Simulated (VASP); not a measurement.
# SiF4 (SiF4 molecule) in VASP: a series of runs

SiF4 (SiF4 molecule) is run at these levels: HSE06; tasks: single point.

Program: VASP 6.6.1. These are calculated values, not measurements. Logs are shortened: lines on timing, memory, paths and dates and some standing lists are left out, and cuts for length are marked.

## Step 1: The cell of the first run

The cell holds a molecule in a box, 5 atoms: a = 11.000 Å, b = 11.500 Å, c = 12.000 Å, α = 90.00°, β = 90.00°, γ = 90.00°.

## Step 2: Single point, HSE06

Input file POSCAR:

```
SiF4
1.0
   11.0000000000      0.0000000000      0.0000000000
    0.0000000000     11.5000000000      0.0000000000
    0.0000000000      0.0000000000     12.0000000000
Si F
1 4
Direct
    0.5000000000      0.5000000000      0.5000000000
    0.5817727466      0.5782173793      0.5749601762
    0.4182272534      0.4217826207      0.5749601762
    0.4182272534      0.5782173793      0.4250398238
    0.5817727466      0.4217826207      0.4250398238
```

Input file INCAR.step1:

```
  PREC = Accurate
  ENCUT = 520
  EDIFF = 1E-5
  ISMEAR = 0
  SIGMA = 0.01
  LREAL = F
  LASPH = T
  NELM = 60
  ALGO = Normal
  ISIF = 2
  LWAVE = T
  GGA = PE
  NBANDS = 24
  LUSENCCL = F
```

Input file INCAR.step2:

```
  PREC = Accurate
  ENCUT = 520
  EDIFF = 1E-6
  ISMEAR = 0
  SIGMA = 0.01
  LREAL = F
  LASPH = T
  NELM = 60
  ALGO = Normal
  ISIF = 2
  LWAVE = F
  LCHARG = T
  GGA = PE
  LHFCALC = T
  HFSCREEN = 0.2079
  PRECFOCK = Fast
  LELF = T
  LVHAR = T
  ISTART = 1
  NBANDS = 24
  LUSENCCL = F
```

Input file KPOINTS:

```
regular mesh
0
Gamma
  1 1 1
```

Potentials or basis: VASP PAW PBE potentials, release 64 (Si, F).

Command:

```
cat potpaw_PBE.64/Si/POTCAR potpaw_PBE.64/F/POTCAR > POTCAR
cp INCAR.step1 INCAR
mpirun -np 1 vasp_gam > vasp.out
cp INCAR.step2 INCAR
mpirun -np 1 vasp_gam > vasp.out
```

OUTCAR:

```text
PREC = Accurate
   ENCUT = 520
   EDIFF = 1E-6
   ISMEAR = 0
   LREAL = F
   LASPH = T
   NELM = 60
   ISIF = 2
   GGA = PE
   LHFCALC = T
   HFSCREEN = 0.2079
   PRECFOCK = Fast
   ISTART = 1

 ion  position               nearest neighbor table
   1  0.500  0.500  0.500-   2 1.56   3 1.56   4 1.56   5 1.56
   2  0.582  0.578  0.575-   1 1.56
   3  0.418  0.422  0.575-   1 1.56
   4  0.418  0.578  0.425-   1 1.56
   5  0.582  0.422  0.425-   1 1.56

  LATTYP: Found a simple orthorhombic cell.
 ALAT       =    11.0000000000
 B/A-ratio  =     1.0454545455
 C/A-ratio  =     1.0909090909

  Lattice vectors:

 A1 = (  11.0000000000,   0.0000000000,   0.0000000000)
 A2 = (   0.0000000000,  11.5000000000,   0.0000000000)
 A3 = (   0.0000000000,   0.0000000000,  12.0000000000)

Analysis of symmetry for initial positions (statically):
=====================================================================
 Subroutine PRICEL returns:
 Original cell was already a primitive cell.

 Routine SETGRP: Setting up the symmetry group for a
 simple orthorhombic supercell.

 Subroutine GETGRP returns: Found  4 space group operations
 (whereof  4 operations were pure point group operations)
 out of a pool of  8 trial point group operations.

The static configuration has the point symmetry D_2 .

Analysis of symmetry for dynamics (positions and initial velocities):
=====================================================================
 Subroutine PRICEL returns:
 Original cell was already a primitive cell.

 Routine SETGRP: Setting up the symmetry group for a
 simple orthorhombic supercell.

 Subroutine GETGRP returns: Found  4 space group operations
 (whereof  4 operations were pure point group operations)
 out of a pool of  8 trial point group operations.

The dynamic configuration has the point symmetry D_2 .

 Subroutine INISYM returns: Found  4 space group operations
 (whereof  4 operations are pure point group operations),
 and found     1 'primitive' translations

----------------------------------------------------------------------------------------

                                     Primitive cell

  volume of cell :    1518.0000

  direct lattice vectors                    reciprocal lattice vectors
    11.000000000  0.000000000  0.000000000     0.090909091  0.000000000  0.000000000
     0.000000000 11.500000000  0.000000000     0.000000000  0.086956522  0.000000000
     0.000000000  0.000000000 12.000000000     0.000000000  0.000000000  0.083333333

  length of vectors
    11.000000000 11.500000000 12.000000000     0.090909091  0.086956522  0.083333333

  position of ions in fractional coordinates (direct lattice)
     0.500000000  0.500000000  0.500000000
     0.581772747  0.578217379  0.574960176
     0.418227253  0.421782621  0.574960176
     0.418227253  0.578217379  0.425039824
     0.581772747  0.421782621  0.425039824

  ion indices of the primitive-cell ions
   primitive index   ion index
                 1           1
                 2           2
                 3           3
                 4           4
                 5           5

----------------------------------------------------------------------------------------

 KPOINTS: regular mesh

Automatic generation of k-mesh.
 Grid dimensions read from file:
 generate k-points for:    1    1    1

 Generating k-lattice:

  Cartesian coordinates                     Fractional coordinates (reciprocal lattice)
     0.090909091  0.000000000  0.000000000     1.000000000  0.000000000  0.000000000
     0.000000000  0.086956522  0.000000000     0.000000000  1.000000000  0.000000000
     0.000000000  0.000000000  0.083333333     0.000000000  0.000000000  1.000000000

  Length of vectors
     0.090909091  0.086956522  0.083333333

  Shift w.r.t. Gamma in fractional coordinates (k-lattice)
     0.000000000  0.000000000  0.000000000

 Subroutine IBZKPT returns following result:
 ===========================================

 Found      1 irreducible k-points:

 Following reciprocal coordinates:
            Coordinates               Weight
  0.000000  0.000000  0.000000      1.000000
   k-points           NKPTS =      1   k-points in BZ     NKDIM =      1   number of bands    NBANDS=     24
   number of dos      NEDOS =    301   number of ions     NIONS =      5
   total plane-waves  NPLWV = 680400
   dimension x,y,z NGX =    84 NGY =   90 NGZ =   90
   dimension x,y,z NGXF=   168 NGYF=  180 NGZF=  180
   ions per type =               1   4
   NGX,Y,Z   is equivalent  to a cutoff of  12.70, 13.01, 12.47 a.u.
   NGXF,Y,Z  is equivalent  to a cutoff of  25.39, 26.02, 24.94 a.u.
 SYSTEM =  unknown system
   PREC   = accura    normal or accurate (medium, high low for compatibility)
   ISTART =      1    job   : 0-new  1-cont  2-samecut
   ICHARG =      0    charge: 1-file 2-atom 10-const
   ISPIN  =      1    spin polarized calculation?
   LNONCOLLINEAR =      F non collinear calculations
   LSORBIT =      F    spin-orbit coupling
   LASPH  =      T    aspherical Exc in radial PAW
   ENCUT  =  520.0 eV  38.22 Ry    6.18 a.u.  20.45 21.38 22.31*2*pi/ulx,y,z
   NELM   =     60;   NELMIN=  2; NELMDL=  0     # of ELM steps
   EDIFF  = 0.1E-05   stopping-criterion for ELM
   LREAL  =      F    real-space projection
   EDIFFG = 0.1E-04   stopping-criterion for IOM
   NSW    =      0    number of steps for IOM
   IBRION =     -1    ionic relax: 0-MD 1-quasi-New 2-CG
   NFREE  =      0    steps in history (QN), initial steepest desc. (CG)
   ISIF   =      2    stress and relaxation
   ISYM   =      3    0-nonsym 1-usesym 2-fastsym
   POTIM  = 0.5000    time-step for ionic-motion
   TEBEG  =    0.0;   TEEND  =   0.0 temperature during run
   PSTRESS=    0.0 pullay stress
   NELECT =      32.0000    total number of electrons
   NUPDOWN=      -1.0000    fix difference up-down
   EMIN   =  10.00;   EMAX   =-10.00  energy-range for DOS
   EFERMI =   0.00;   METHOD = LEGACY
   ISMEAR =     0;   SIGMA  =   0.01  broadening in eV -4-tet -1-fermi 0-gaus
   EFERMI_NEDOS =   21; number of points for ismear=-14 and -15
   IALGO  =     38    algorithm
   IMIX   =      1    mixing-type and parameters
     AMIX     =   0.40;   BMIX     =  1.00
     AMIX_MAG =   1.60;   BMIX_MAG =  1.00
  volume/ion in A,a.u.               =     303.60      2048.79
  Fermi-wavevector in a.u.,A,eV,Ry     =   0.452239  0.854607  2.782659  0.204520
  Thomas-Fermi vector in A             =   1.433962
   LORBIT       =      0    0 simple, 1 ext, 2 COOP (PROOUT), +10 PAW based schemes
   GGA     = PE    functional components
   LHFCALC =     T    Hartree Fock is set to
   PRECFOCK=fast      Normal, Fast or Accurate (Low or Medium for compatibility)
   ENCUT4O =  -1.0   cutoff for four orbital integrals eV
   NKREDX  =     1    reduce k-point grid by
   NKREDY  =     1    reduce k-point grid by
   NKREDZ  =     1    reduce k-point grid by
   AEXX    =    0.2500 exact exchange contribution
   HFSCREEN=    0.2079 screening length (either q_TF or 0.3 A-1)
   HFSCREENC=   0.2079 screening length for correlation (either q_TF or 0.3 A-1)
   ENCUTFOCK=  -1.0 apply spherical cutoff to Coloumb kernel
   IVDW    =     0    specifies the selected vdW correction
   LEPSILON=     F    determine dielectric tensor
   LRPA    =     F    only Hartree local field effects (RPA)
 non-spin polarized calculation
 Gauss-broadening in eV      SIGMA  =   0.01
  energy-cutoff  :      520.00
  volume of cell :     1518.00
 maximum number of plane-waves:     20458
 NGX is ok and might be reduce to    84
  NGX = 42; NGY = 48; NGZ = 48

 number of electron      32.0000055 magnetization

 Free energy of the ion-electron system (eV)
  ---------------------------------------------------
  ext. energy  EPLUGINS =         0.00000000
  ---------------------------------------------------
  free energy    TOTEN  =       -35.56892202 eV

  energy without entropy =      -35.56892202  energy(sigma->0) =      -35.56892202

 E-fermi : -11.9782     XC(G=0):  -0.6540

 val. band max:      -12.1138742303   @ k =   0.0000   0.0000   0.0000
 cond. band min:      -0.6061715273   @ k =   0.0000   0.0000   0.0000
 fundamental gap:     11.5077027030
 Fermi energy:       -11.9782449554

 k-point     1 :       0.0000    0.0000    0.0000
  band No.  band energies     occupation
      1     -34.8423      2.00000
      2     -33.8453      2.00000
      3     -33.8453      2.00000
      4     -33.8453      2.00000
      5     -16.7178      2.00000
      6     -14.8036      2.00000
      7     -14.8035      2.00000
      8     -14.8031      2.00000
      9     -13.3711      2.00000
     10     -13.3702      2.00000
     11     -13.0982      2.00000
     12     -13.0972      2.00000
     13     -13.0969      2.00000
     14     -12.1147      2.00000
     15     -12.1145      2.00000
     16     -12.1139      2.00000
     17      -0.6062      0.00000
     18       0.5879      0.00000
     19       0.8365      0.00000
     20       0.9039      0.00000
     21       0.9815      0.00000
     22       1.1558      0.00000
     23       1.2536      0.00000
     24       1.9215      0.00000

------------------------ aborting loop because EDIFF is reached ----------------------------------------

  FORCE on cell =-STRESS in cart. coord.  units (eV):
  Direction    XX          YY          ZZ          XY          YZ          ZX
  --------------------------------------------------------------------------------------
  -------------------------------------------------------------------------------------
  Total        0.4042190      0.3937188      0.3910034      0.0000000      0.0000000      0.0000000
  in kB        0.4266341      0.4155516      0.4126856      0.0000000      0.0000000      0.0000000
  external PRESSURE =       0.4182904 kB  Pullay stress =       0.0000000 kB

 VOLUME and BASIS-vectors are now :
 -----------------------------------------------------------------------------
  energy-cutoff  :      520.00
  volume of cell :     1518.00
      direct lattice vectors                 reciprocal lattice vectors
    11.000000000  0.000000000  0.000000000     0.090909091  0.000000000  0.000000000
     0.000000000 11.500000000  0.000000000     0.000000000  0.086956522  0.000000000
     0.000000000  0.000000000 12.000000000     0.000000000  0.000000000  0.083333333

 POSITION                                       TOTAL-FORCE (eV/Angst)
 -----------------------------------------------------------------------------------
      5.50000      5.75000      6.00000         0.000000      0.000000      0.000000
      6.39950      6.64950      6.89952         0.146988      0.157506      0.156011
      4.60050      4.85050      6.89952        -0.146988     -0.157506      0.156011
      4.60050      6.64950      5.10048        -0.146988      0.157506     -0.156011
      6.39950      4.85050      5.10048         0.146988     -0.157506     -0.156011
 -----------------------------------------------------------------------------------
    total drift:                               -0.000000     -0.000000     -0.000000

  FREE ENERGIE OF THE ION-ELECTRON SYSTEM (eV)
  ---------------------------------------------------
  free  energy   TOTEN  =       -35.5689220198 eV

  energy  without entropy=      -35.5689220198  energy(sigma->0) =      -35.56892202
```

It took 88 s on 1 × NVIDIA H100 80GB with 1 thread of Intel Xeon Platinum 8481C at 2.70GHz (Sapphire Rapids), shared host; peak memory 1.7 GiB.

Results:

```yaml
Free_energy: -35.5689 eV
Largest_force: 0.266 eV/Å
Gap_between_the_frontier_levels: 11.51 eV
```

Forces on the atoms (eV/Å):
```
Si   0.000  0.000  0.000
F    0.147  0.158  0.156
F   -0.147 -0.158  0.156
F   -0.147  0.158 -0.156
F    0.147 -0.158 -0.156
```

Caveat: the PAW data sets were made with another functional, which shifts forces and pressure a little.

## Step 3: Single point, HSE06

Input file POSCAR:

```
SiF4
1.0
   11.0000000000      0.0000000000      0.0000000000
    0.0000000000     11.5000000000      0.0000000000
    0.0000000000      0.0000000000     12.0000000000
Si F
1 4
Direct
    0.5000000000      0.5000000000      0.5000000000
    0.5827509404      0.5791524787      0.5758578954
    0.4172490596      0.4208475213      0.5758578954
    0.4172490596      0.5791524787      0.4241421046
    0.5827509404      0.4208475213      0.4241421046
```

Input file INCAR.step1:

```
PREC = Accurate
ENCUT = 520
EDIFF = 1E-5
ISMEAR = 0
SIGMA = 0.01
LREAL = F
LASPH = T
NELM = 80
ALGO = Normal
ISIF = 2
LWAVE = T
GGA = PE
NBANDS = 24
LUSENCCL = F
```

Input file INCAR.step2:

```
PREC = Accurate
ENCUT = 520
EDIFF = 1E-6
ISMEAR = 0
SIGMA = 0.01
LREAL = F
LASPH = T
NELM = 80
ALGO = Normal
ISIF = 2
LWAVE = F
LCHARG = T
GGA = PE
LHFCALC = T
HFSCREEN = 0.2079
PRECFOCK = Fast
LELF = T
LVHAR = T
ISTART = 1
NBANDS = 24
LUSENCCL = F
```

Input file KPOINTS:

```
Automatic mesh
0
Gamma
  1 1 1
```

Potentials or basis: VASP PAW PBE potentials, release 64 (Si, F).

Command:

```
cat potpaw_PBE.64/Si/POTCAR potpaw_PBE.64/F/POTCAR > POTCAR
cp INCAR.step1 INCAR
mpirun -np 1 vasp_gam > vasp.out
cp INCAR.step2 INCAR
mpirun -np 1 vasp_gam > vasp.out
```

OUTCAR:

```text
PREC = Accurate
   ENCUT = 520
   EDIFF = 1E-6
   ISMEAR = 0
   LREAL = F
   LASPH = T
   NELM = 80
   ISIF = 2
   GGA = PE
   LHFCALC = T
   HFSCREEN = 0.2079
   PRECFOCK = Fast
   ISTART = 1

 ion  position               nearest neighbor table
   1  0.500  0.500  0.500-   2 1.58   3 1.58   4 1.58   5 1.58
   2  0.583  0.579  0.576-   1 1.58
   3  0.417  0.421  0.576-   1 1.58
   4  0.417  0.579  0.424-   1 1.58
   5  0.583  0.421  0.424-   1 1.58

  LATTYP: Found a simple orthorhombic cell.
 ALAT       =    11.0000000000
 B/A-ratio  =     1.0454545455
 C/A-ratio  =     1.0909090909

  Lattice vectors:

 A1 = (  11.0000000000,   0.0000000000,   0.0000000000)
 A2 = (   0.0000000000,  11.5000000000,   0.0000000000)
 A3 = (   0.0000000000,   0.0000000000,  12.0000000000)
[... 159 lines left out ...]
  ---------------------------------------------------
  ext. energy  EPLUGINS =         0.00000000
  ---------------------------------------------------
  free energy    TOTEN  =       -35.55857548 eV

  energy without entropy =      -35.55857548  energy(sigma->0) =      -35.55857548

 E-fermi : -11.9635     XC(G=0):  -0.6610

 val. band max:      -12.1034896424   @ k =   0.0000   0.0000   0.0000
 cond. band min:      -0.7034226207   @ k =   0.0000   0.0000   0.0000
 fundamental gap:     11.4000670217
 Fermi energy:       -11.9635289541

 k-point     1 :       0.0000    0.0000    0.0000
  band No.  band energies     occupation
      1     -34.7051      2.00000
      2     -33.7675      2.00000
      3     -33.7675      2.00000
      4     -33.7674      2.00000
      5     -16.7115      2.00000
      6     -14.7413      2.00000
[... 16 lines left out ...]
     23       1.2478      0.00000
     24       1.8618      0.00000

------------------------ aborting loop because EDIFF is reached ----------------------------------------

  FORCE on cell =-STRESS in cart. coord.  units (eV):
  Direction    XX          YY          ZZ          XY          YZ          ZX
  --------------------------------------------------------------------------------------
  -------------------------------------------------------------------------------------
  Total       -1.2646811     -1.2666470     -1.2724797      0.0000000      0.0000000      0.0000000
  in kB       -1.3348112     -1.3368861     -1.3430422      0.0000000      0.0000000      0.0000000
  external PRESSURE =      -1.3382465 kB  Pullay stress =       0.0000000 kB

 VOLUME and BASIS-vectors are now :
 -----------------------------------------------------------------------------
  energy-cutoff  :      520.00
  volume of cell :     1518.00
      direct lattice vectors                 reciprocal lattice vectors
    11.000000000  0.000000000  0.000000000     0.090909091  0.000000000  0.000000000
     0.000000000 11.500000000  0.000000000     0.000000000  0.086956522  0.000000000
     0.000000000  0.000000000 12.000000000     0.000000000  0.000000000  0.083333333

 POSITION                                       TOTAL-FORCE (eV/Angst)
 -----------------------------------------------------------------------------------
      5.50000      5.75000      6.00000         0.000000      0.000000      0.000000
      6.41026      6.66025      6.91029        -0.310143     -0.301758     -0.302933
      4.58974      4.83975      6.91029         0.310143      0.301758     -0.302933
      4.58974      6.66025      5.08971         0.310143     -0.301758      0.302933
      6.41026      4.83975      5.08971        -0.310143      0.301758      0.302933
 -----------------------------------------------------------------------------------
    total drift:                               -0.000000      0.000000      0.000005

  FREE ENERGIE OF THE ION-ELECTRON SYSTEM (eV)
  ---------------------------------------------------
  free  energy   TOTEN  =       -35.5585754822 eV

  energy  without entropy=      -35.5585754822  energy(sigma->0) =      -35.55857548
```

OUTCAR.step1:

```text
PREC = Accurate
   ENCUT = 520
   EDIFF = 1E-5
   ISMEAR = 0
   LREAL = F
[... 236 lines left out ...]
      6.41026      6.66025      6.91029         0.139607      0.139801      0.139200
      4.58974      4.83975      6.91029        -0.139607     -0.139801      0.139200
      4.58974      6.66025      5.08971        -0.139607      0.139801     -0.139200
      6.41026      4.83975      5.08971         0.139607     -0.139801     -0.139200
 -----------------------------------------------------------------------------------
    total drift:                               -0.000000     -0.000000     -0.000000

  FREE ENERGIE OF THE ION-ELECTRON SYSTEM (eV)
  ---------------------------------------------------
  free  energy   TOTEN  =       -28.1651829447 eV

  energy  without entropy=      -28.1651829447  energy(sigma->0) =      -28.16518294
```

Run time: 87 s. Hardware: 1 × NVIDIA H100 80GB with 1 thread of Intel Xeon Platinum 8481C at 2.70GHz (Sapphire Rapids), shared host; peak memory 1.7 GiB.

Results:

```yaml
Free_energy: -35.5586 eV
Largest_force: 0.528 eV/Å
Gap_between_the_frontier_levels: 11.40 eV
```

Forces in eV/Å, atoms in the order of the input:
```
Si   0.000  0.000  0.000
F   -0.310 -0.302 -0.303
F    0.310  0.302 -0.303
F    0.310 -0.302  0.303
F   -0.310  0.302  0.303
```

Levels at points of the mesh, in eV from the valence-band top:
| k point | band 14 | band 15 | band 16 | band 17 | band 18 | band 19 |
| --- | --- | --- | --- | --- | --- | --- |
| (0.00, 0.00, 0.00) | 0.00 | 0.00 | 0.00 | 11.40 | 12.64 | 12.92 |

Caveat: the PAW data sets were made with another functional, which shifts forces and pressure a little.
